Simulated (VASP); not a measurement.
Given:

```
CaS
1.0
    0.00000     2.89773     2.89773
    2.89773     0.00000     2.89773
    2.89773     2.89773     0.00000
Ca S
1 1
Direct
  0.00000   0.00000   0.00000
  0.50000   0.50000   0.50000
```

Level of theory: PBE GGA, VASP's PBE PAW potentials (set 64) (plane waves; VASP). Run with 300 eV cut-off, 7×7×7 Γ-centred mesh, Gaussian smearing of 0.010 eV, potentials Ca_sv S.

Q: Give the electronic dielectric tensor ε∞ (DFPT, local fields included).

A: 
```
4.93  0.00  0.00
0.00  4.93  0.00
0.00  0.00  4.93
```

Q: Give the Born effective charges.

A: 
```json
[
 {"atom": "Ca1", "Z*xx": "2.38", "Z*yy": "2.38", "Z*zz": "2.38", "mean": "2.38"},
 {"atom": "S2", "Z*xx": "-2.38", "Z*yy": "-2.38", "Z*zz": "-2.38", "mean": "-2.38"}
]
```

Q: And the static tensor with the ions free?

A: 
```
13.3  0.00  0.00
0.00  13.3  0.00
0.00  0.00  13.3
```

Q: Which frequencies do the optical Γ-point modes have (no LO-TO splitting)?

A: 195 (×3) cm⁻¹.

The structure is the rock-salt CaS entry of a computed database with its cell scaled; how it stands against other phases isn't given here. The cell was not relaxed at this level and is stretched beyond equilibrium, which lowers the optical frequencies and raises the static tensor against those of the relaxed crystal. The run is one of a series of settings (EDIFF = 1E-8, IBRION = 8, LEPSILON = .TRUE., NSW = 1 against the base run), some of them coarse on purpose.
